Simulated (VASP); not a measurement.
Calculation: TPSS meta-GGA, VASP's PBE PAW potentials (set 64) (plane waves; VASP).

The input files of a VASP run:

### INCAR
```
! general
SYSTEM  = SnTe
PREC    = Accurate
ENCUT   = 520
LREAL   = .FALSE.
LASPH   = .TRUE.

! electronic loop
EDIFF   = 1E-7
NELM    = 100
ALGO    = Normal
LMAXMIX = 4
LMIXTAU = .TRUE.

! smearing
ISMEAR  = 0
SIGMA   = 0.05

! functional
METAGGA = TPSS

! ions
ISIF    = 2

! output
LWAVE   = .FALSE.
LCHARG  = .FALSE.
```

### KPOINTS
```
K-points
0
G
  7 7 7
```

**POSCAR**
```
SnTe
1
    0.0000000000     3.1235349072     3.1235349072
    3.1235349072     0.0000000000     3.1235349072
    3.1235349072     3.1235349072     0.0000000000
Sn Te
1 1
Direct
  0.0000000000   0.0000000000   0.0000000000
  0.5000000000   0.5000000000   0.5000000000
```

POTCAR, in this order: Sn_d Te (PBE.64 set). Program: vasp_std.

What VASP printed:

**OSZICAR**
```
       N       E                     dE             d eps       ncg     rms          rms(c)
DAV:   1     0.111678083383E+03    0.11168E+03   -0.10161E+04   560   0.175E+03
DAV:   2    -0.121954797519E+02   -0.12387E+03   -0.12216E+03   596   0.387E+02
DAV:   3    -0.226181943139E+02   -0.10423E+02   -0.10349E+02   746   0.106E+02
DAV:   4    -0.228396573674E+02   -0.22146E+00   -0.22142E+00   644   0.167E+01
DAV:   5    -0.228461125875E+02   -0.64552E-02   -0.64551E-02   764   0.276E+00    0.718E+00
DAV:   6    -0.233945095797E+02   -0.54840E+00   -0.77421E+00   614   0.329E+01    0.240E+00
DAV:   7    -0.236172910409E+02   -0.22278E+00   -0.30822E-01   620   0.586E+00    0.196E+00
DAV:   8    -0.235569706670E+02    0.60320E-01   -0.13884E-01   596   0.252E+00    0.119E+00
DAV:   9    -0.232221307972E+02    0.33484E+00   -0.12473E+04   560   0.204E+05    0.329E-01
DAV:  10    -0.234568244196E+02   -0.23469E+00   -0.66302E-01   560   0.103E+01    0.254E-01
DAV:  11    -0.236160677707E+02   -0.15924E+00   -0.69634E-02   572   0.280E+00    0.284E-01
DAV:  12    -0.236162520368E+02   -0.18427E-03   -0.16122E-03   728   0.362E-01    0.225E-01
DAV:  13    -0.236170118779E+02   -0.75984E-03   -0.20135E-04   584   0.134E-01    0.257E-01
DAV:  14    -0.236169768108E+02    0.35067E-04   -0.79326E-04   674   0.473E-01    0.187E-01
DAV:  15    -0.236167888866E+02    0.18792E-03   -0.16579E-04   726   0.185E-01    0.172E-01
DAV:  16    -0.236174774028E+02   -0.68852E-03   -0.31084E-03   720   0.802E-01    0.746E-01
DAV:  17    -0.236173198671E+02    0.15754E-03   -0.83117E-04   742   0.368E-01    0.427E-01
DAV:  18    -0.236183064193E+02   -0.98655E-03   -0.84725E-03   720   0.127E+00    0.885E-01
DAV:  19    -0.236188394195E+02   -0.53300E-03   -0.74087E-04   560   0.246E-01    0.931E-01
DAV:  20    -0.236187159564E+02    0.12346E-03   -0.33486E-05   626   0.586E-02    0.893E-01
DAV:  21    -0.236178377840E+02    0.87817E-03   -0.25667E-03   728   0.690E-01    0.180E-01
DAV:  22    -0.236178561461E+02   -0.18362E-04   -0.54414E-04   662   0.184E-01    0.211E-02
DAV:  23    -0.236178582358E+02   -0.20896E-05   -0.26680E-05   590   0.342E-02    0.280E-02
DAV:  24    -0.236178556816E+02    0.25542E-05   -0.14296E-06   610   0.143E-02    0.314E-02
DAV:  25    -0.236178559129E+02   -0.23130E-06   -0.25565E-06   674   0.135E-02    0.209E-02
DAV:  26    -0.236178571416E+02   -0.12288E-05   -0.32788E-06   560   0.209E-02    0.466E-02
DAV:  27    -0.236178590227E+02   -0.18811E-05   -0.16762E-06   560   0.104E-02    0.318E-02
DAV:  28    -0.236178591973E+02   -0.17462E-06   -0.99719E-07   674   0.164E-02    0.131E-02
DAV:  29    -0.236178595622E+02   -0.36483E-06   -0.19536E-07   408   0.456E-03    0.521E-03
DAV:  30    -0.236178596194E+02   -0.57260E-07   -0.31028E-08   280   0.183E-03
   1 F= -.23617860E+02 E0= -.23617860E+02  d E =-.117153E-10
```

**OUTCAR**
```
------------------------ aborting loop because EDIFF is reached ----------------------------------------
  FORCE on cell =-STRESS in cart. coord.  units (eV):
  Direction    XX          YY          ZZ          XY          YZ          ZX
  --------------------------------------------------------------------------------------
  Total        1.1248588      1.1248588      1.1248588      0.0000000     -0.0000000      0.0000000
  in kB       29.5691964     29.5691964     29.5691964      0.0000000     -0.0000000      0.0000000
  external PRESSURE =      29.5691964 kB  Pullay stress =       0.0000000 kB
  volume of cell :       60.95
      direct lattice vectors                 reciprocal lattice vectors
     0.000000000  3.123534907  3.123534907    -0.160075048  0.160075048  0.160075048
     3.123534907  0.000000000  3.123534907     0.160075048 -0.160075048  0.160075048
     3.123534907  3.123534907  0.000000000     0.160075048  0.160075048 -0.160075048
 POSITION                                       TOTAL-FORCE (eV/Angst)
 -----------------------------------------------------------------------------------
      0.00000      0.00000      0.00000         0.000000      0.000000      0.000000
      3.12353      3.12353      3.12353        -0.000000     -0.000000     -0.000000
 -----------------------------------------------------------------------------------
    total drift:                               -0.000000      0.000000      0.000000
  FREE ENERGIE OF THE ION-ELECTRON SYSTEM (eV)
  ---------------------------------------------------
  free  energy   TOTEN  =       -23.6178596194 eV

  energy  without entropy=      -23.6178596194  energy(sigma->0) =      -23.61785962
```
(Selected blocks of OUTCAR.)

File OUTCAR:
```
 val. band max:        7.0165351928   @ k =   0.4286   0.0000   0.0000

 cond. band min:       7.6707970831   @ k =   0.4286   0.0000   0.0000


 Fermi energy:         7.2277444681

 k-point     1 :       0.0000    0.0000    0.0000
  band No.  band energies     occupation
      1     -14.7652      2.00000
      2     -14.7652      2.00000
      3     -14.7490      2.00000
      4     -14.7490      2.00000
      5     -14.7490      2.00000
      6      -5.8988      2.00000
      7       2.6999      2.00000
      8       5.0274      2.00000
      9       5.0274      2.00000
     10       5.0274      2.00000
     11      10.7141      0.00000
     12      10.7141      0.00000
     13      10.7141      0.00000
     14      11.9979      0.00000

 k-point     2 :       0.1429    0.0000    0.0000
  band No.  band energies     occupation
      1     -14.7661      2.00000
      2     -14.7661      2.00000
      3     -14.7487      2.00000
      4     -14.7477      2.00000
      5     -14.7477      2.00000
      6      -5.7174      2.00000
      7       1.6985      2.00000
      8       5.0545      2.00000
      9       5.0545      2.00000
     10       5.7219      2.00000
     11       9.8482      0.00000
     12       9.8482      0.00000
     13       9.8574      0.00000
     14      11.8706      0.00000

 k-point     3 :       0.2857    0.0000    0.0000
  band No.  band energies     occupation
      1     -14.7684      2.00000
      2     -14.7684      2.00000
      3     -14.7481      2.00000
      4     -14.7447      2.00000
      5     -14.7447      2.00000
      6      -5.2177      2.00000
      7       0.1029      2.00000
      8       5.1588      2.00000
      9       5.1588      2.00000
     10       6.4943      2.00000
     11       8.5871      0.00000
     12       8.5871      0.00000
     13       8.6195      0.00000
     14      12.5686      0.00000

 k-point     4 :       0.4286    0.0000    0.0000
  band No.  band energies     occupation
...
```

Unless said otherwise, spin-orbit coupling is left out, though it shifts the bands of the heavy elements here.

The compound is SnTe in the rock salt structure, which distorts at low temperature. This cell is one point of a volume scan, at 0.94 of the reference volume. The Γ-centred 7 × 7 × 7 mesh misses the L point, at or near which SnTe has its band edges, so the printed band edges are those of the mesh only and overestimate the gap.
